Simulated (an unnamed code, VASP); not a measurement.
# ZrSe2: VASP beside the unnamed code, part 2 of 2

Wanted: the spread between two codes on one cell, functional and k mesh. Of the first pair: The structure shown is the start of the unnamed-code relaxation below; VASP solves that cell, so the two are compared at the walk's first step.

VASP 6.6.1 and the unnamed code.

So far: Set-up; the unnamed code: relaxation, PBE with D3(BJ); VASP: single point, PBE with D3(BJ), start cell, pair 1.

## 3. VASP: single point, PBE with D3(BJ), start cell, pair 1 (continued)

Level of this step: PBE with D3(BJ); plane waves and PAW (Se, Zr_sv) (VASP).

Numbers of over 12 decimals in the logs are rounded to 6 here.

From OUTCAR (step 3):

```text
ion  position               nearest neighbor table
   1  0.333  0.667  0.000-   3 2.72   3 2.72   3 2.72
   2  0.667  0.333  0.515-   3 2.72   3 2.72   3 2.72
   3  0.000  0.000  0.257-   1 2.72   2 2.72   1 2.72   1 2.72   2 2.72   2 2.72

  LATTYP: Found a hexagonal cell.
 ALAT       =     3.8400000000
 C/A-ratio  =     1.5989583333

 Subroutine GETGRP returns: Found 12 space group operations
 (whereof  6 operations were pure point group operations)

The static configuration has the point symmetry C_3v.
 The point group associated with its full space group is D_3d.

 Found     35 irreducible k-points:

   k-points           NKPTS =     35   k-points in BZ     NKDIM =     35   number of bands    NBANDS=     18

   dimension x,y,z NGX =    28 NGY =   28 NGZ =   40
   dimension x,y,z NGXF=    56 NGYF=   56 NGZF=   80

   ENCUT  =  400.0 eV  29.40 Ry    5.42 a.u.   6.26  6.26 10.01*2*pi/ulx,y,z

   NELECT =      24.0000    total number of electrons

 k-points in reciprocal lattice and weights: Automatic mesh
   0.00000000  0.00000000  0.00000000       0.004
   0.12500000  0.00000000  0.00000000       0.023
   0.25000000  0.00000000  0.00000000       0.023
   0.37500000  0.00000000  0.00000000       0.023
   0.50000000  0.00000000  0.00000000       0.012
   0.12500000  0.12500000  0.00000000       0.023
   0.25000000  0.12500000  0.00000000       0.047
   0.37500000  0.12500000  0.00000000       0.047
   0.25000000  0.25000000  0.00000000       0.023
[...]
0.25000000  0.25000000  0.50000000       0.023
   0.37500000  0.25000000  0.50000000       0.023

 average (electrostatic) potential at core
       1 -53.4669       2 -53.4669       3 -80.4515

 E-fermi :   4.3847

 k-point     1 :       0.0000    0.0000    0.0000
  band No.  band energies     occupation
    ...
      8       1.5396      2.00000
      9       1.5396      2.00000
     10       4.0801      2.00000
     11       4.0801      2.00000
     12       4.2593      2.00000
     13       5.1876      0.00000
     14       5.1876      0.00000
     15       5.6498      0.00000
     16       8.2086      0.00000
     17       8.2086      0.00000
    ...

 k-point     2 :       0.1250    0.0000    0.0000
  band No.  band energies     occupation
    ...
      8       1.3633      2.00000
      9       1.6126      2.00000
     10       3.0026      2.00000
     11       3.6170      2.00000
     12       4.1384      2.00000
     13       5.2289      0.00000
     14       5.6533      0.00000
     15       5.8934      0.00000
     16       7.9074      0.00000
     17       8.1982      0.00000
    ...

 k-point     3 :       0.2500    0.0000    0.0000
  band No.  band energies     occupation
    ...
      8       1.0814      2.00000
      9       1.5081      2.00000
     10       1.7505      2.00000
     11       3.0571      2.00000
     12       3.4800      2.00000
     13       4.9843      0.00000
     14       6.1658      0.00000
     15       6.3480      0.00000
     16       8.2582      0.00000
     17       8.4049      0.00000
    ...

 Edisp (eV)   -1.12813

  Total      -2.00835    -2.00835    -1.10007    -0.00000     0.00000     0.00000
  in kB     -41.03830   -41.03831   -22.47853    -0.00000     0.00000     0.00000
  external pressure =      -34.85 kB  Pullay stress =        0.00 kB

  energy-cutoff  :      400.00
  volume of cell :       78.41
      direct lattice vectors                 reciprocal lattice vectors
     3.840000000  0.000000000  0.000000000     0.260416667  0.150351612  0.000000000
    -1.920000000  3.325538000  0.000000000     0.000000000  0.300703225  0.000000000
     0.000000000  0.000000000  6.140000000     0.000000000  0.000000000  0.162866450

 POSITION                                       TOTAL-FORCE (eV/Angst)
 -----------------------------------------------------------------------------------
      0.00000      2.21702      0.00000         0.000000     -0.000000      0.209539
      1.92000      1.10851      3.16000        -0.000000      0.000000     -0.209539
      0.00000      0.00000      1.58000         0.000000     -0.000000     -0.000000
 -----------------------------------------------------------------------------------
    total drift:                               -0.000000     -0.000000      0.000004

  FREE ENERGIE OF THE ION-ELECTRON SYSTEM (eV)
  ---------------------------------------------------
  free  energy   TOTEN  =       -20.6872508977 eV

  energy  without entropy=      -20.6872508977  energy(sigma->0) =      -20.68725090

 total charge
# of ion       s       p       d       tot
------------------------------------------
    1        1.463   2.386   0.026   3.874
    2        1.463   2.386   0.026   3.874
    3        2.164   6.002   1.425   9.591
--------------------------------------------------
tot          5.089  10.773   1.477  17.339

[... 3 further parts left out ...]
```

The run ends at a pressure of -3.49 GPa, with forces up to 0.21 eV/Å.

## 4. Differences

Known differences besides the potentials themselves: fixed occupations in the unnamed code, narrow Gaussian smearing in VASP; the data sets hold 44 valence electrons in the unnamed code (on its default PAW (the set named soft_2) files) and 24 in VASP; the cutoff is 420 eV in the unnamed code and 400 eV in VASP. Total energies have different zeros and are not compared.

Forces (eV/Å; atoms numbered as in POSCAR):

| atom | unnamed code x, y, z | VASP x, y, z |
| --- | --- | --- |
| Se1 | 0.000, 0.000, 0.226 | 0.000, 0.000, 0.210 |
| Se2 | 0.000, 0.000, -0.226 | 0.000, 0.000, -0.210 |
| Zr3 | 0.000, 0.000, 0.000 | 0.000, 0.000, 0.000 |

The forces differ by 7.6 meV/Å r.m.s., which is 7.7 % of the r.m.s. force of 0.099 eV/Å (both taken over all components).

## 5. The unnamed code: relaxation, PBE with D3(BJ)

This run makes the geometry at which the two programs are then compared. The cell compared in this pair holds 76.23 Å³, against 78.41 Å³ for the pair before.

The structure compared here is the end of the unnamed-code relaxation.

This is the run of step 2 again, met here at its other cell.

## 6. VASP: single point, PBE with D3(BJ), cell relaxed in part, pair 2

The same cell, functional and mesh now go to VASP, with its own data sets.

Contents of INCAR:

```
SYSTEM = ZrSe2
PREC = Accurate
ENCUT = 500
EDIFF = 1E-06
NELM = 120
ISMEAR = 0
SIGMA = 0.01
LREAL = .FALSE.
ALGO = Normal
GGA = PE
IVDW = 12
NBANDS = 18
LASPH = .TRUE.
LORBIT = 11
LWAVE = .FALSE.
LCHARG = .FALSE.
ISIF = 2
GGA_COMPAT = .FALSE.
EFERMI = MIDGAP
```

Contents of POSCAR:

```
ZrSe2
1.0
    3.8400000000      0.0000000000      0.0000000000
   -1.9200000000      3.3255375505      0.0000000000
    0.0000000000      0.0000000000      5.9696266503
Se Zr
2 1
Direct
    0.3333333333      0.6666666667      0.9976586866
    0.6666666667      0.3333333333      0.5169992939
    0.0000000000      0.0000000000      0.2573289902
```

Contents of KPOINTS:

```
Automatic mesh
0
Gamma
8 8 4
0 0 0
```

The projector-augmented-wave data sets are Se and Zr_sv (PBE family, release 64).

Started as:

```sh
mpirun -np 1 vasp_std
```

The program printed:

```text
[... set-up lines as in an earlier step ...]
 entering main loop
       N       E                     dE             d eps       ncg     rms          rms(c)
DAV:   1     0.163455658879E+03    0.16346E+03   -0.11489E+04  1260   0.116E+03
DAV:   2    -0.965446996437E+01   -0.17311E+03   -0.17058E+03  1614   0.289E+02
DAV:   3    -0.209809074537E+02   -0.11326E+02   -0.11278E+02  2102   0.617E+01
DAV:   4    -0.212260758111E+02   -0.24517E+00   -0.24487E+00  1734   0.878E+00
[...]
DAV:  11    -0.195363710721E+02    0.16362E-04   -0.32903E-05  1590   0.338E-02    0.247E-02
DAV:  12    -0.195363792226E+02   -0.81505E-05   -0.20926E-05  1384   0.285E-02    0.836E-03
DAV:  13    -0.195363799960E+02   -0.77336E-06   -0.11689E-06  1312   0.631E-03
   1 F= -.20699354E+02 E0= -.20699354E+02  d E =-.181112E-25
```

OUTCAR, selected parts (step 6):

```text
 Edisp (eV)   -1.16297

  Total      -1.49813    -1.49813     0.03894    -0.00000     0.00000     0.00000
  in kB     -31.48627   -31.48627     0.81842    -0.00000     0.00000     0.00000
  external pressure =      -20.72 kB  Pullay stress =        0.00 kB

 POSITION                                       TOTAL-FORCE (eV/Angst)
 -----------------------------------------------------------------------------------
     -0.00000      2.21703      5.95565        -0.000000      0.000000     -0.016710
      1.92000      1.10851      3.08629         0.000000     -0.000000      0.016710
      0.00000      0.00000      1.53616        -0.000000      0.000000      0.000000
 -----------------------------------------------------------------------------------
    total drift:                               -0.000000      0.000000     -0.000002

  FREE ENERGIE OF THE ION-ELECTRON SYSTEM (eV)
  ---------------------------------------------------
  free  energy   TOTEN  =       -20.6993541274 eV

  energy  without entropy=      -20.6993541274  energy(sigma->0) =      -20.69935413

[... 1 part as in an earlier step ...]

[... 2 further parts left out ...]
[key lines of the parts left out:]
E-fermi :   4.7628
```

The run ends at a pressure of -2.07 GPa, with forces up to 0.017 eV/Å.

## 7. Side by side

What differs besides the data sets and the points named for the pairs above, as far as they apply: the data sets hold 44 valence electrons in the unnamed code (on its default PAW (the set named soft_2) files) and 24 in VASP; the cutoff is 420 eV in the unnamed code and 500 eV in VASP; the unnamed code's pressure holds a Pulay correction, VASP's none. Total energies have different zeros and are not compared.

Both answers:

| quantity | unnamed code | VASP | difference |
| --- | --- | --- | --- |
| pressure (GPa) | -2.17 | -2.07 | -0.10 |
| gap on the k mesh (eV) | 0.145 | 0.141 | +0.003 |

The largest component of a force difference here is 16 meV/Å. A gap on the mesh is an upper bound, since the band edges may lie between its points.

## 8. What came out

```yaml
r_m_s_force_difference_single_point_pbe_with_d3_bj_start_cell_pair_1: 7.6 meV/Å
difference_in_gap_on_the_k_mesh_single_point_pbe_with_d3_bj_cell_relaxed_in_part_pair_2: 0.0034 eV
r_m_s_force_difference_single_point_pbe_with_d3_bj_cell_relaxed_in_part_pair_2: 7.6 meV/Å
```

What this shows: The r.m.s. force difference is 7.6 meV/Å (single point, PBE with D3(BJ), start cell, pair 1), within the 12 meV/Å picked in this series as the mark of a large difference. The data sets hold unlike numbers of valence electrons (44 in the unnamed code and 24 in VASP), so part of the differences may come from the potentials. Such differences can come from data sets, numerical settings and the points named under the comparisons, not from the functional's error against experiment.

[Lines on the potential files, build, host, timing and source positions are cut from VASP's logs without a mark.]

[Logs are printed without paths, hosts, clocks, repeated set-up lines and the standing remarks that a program may print on its own settings, such as how far it seeks lower states.]

[Hosts, paths, dates, database ids (printed as entryN), source tags and the programs' standing remarks are cut or masked in the printed files.]

[VASP runs that did not converge can be left out without a line of their own.]
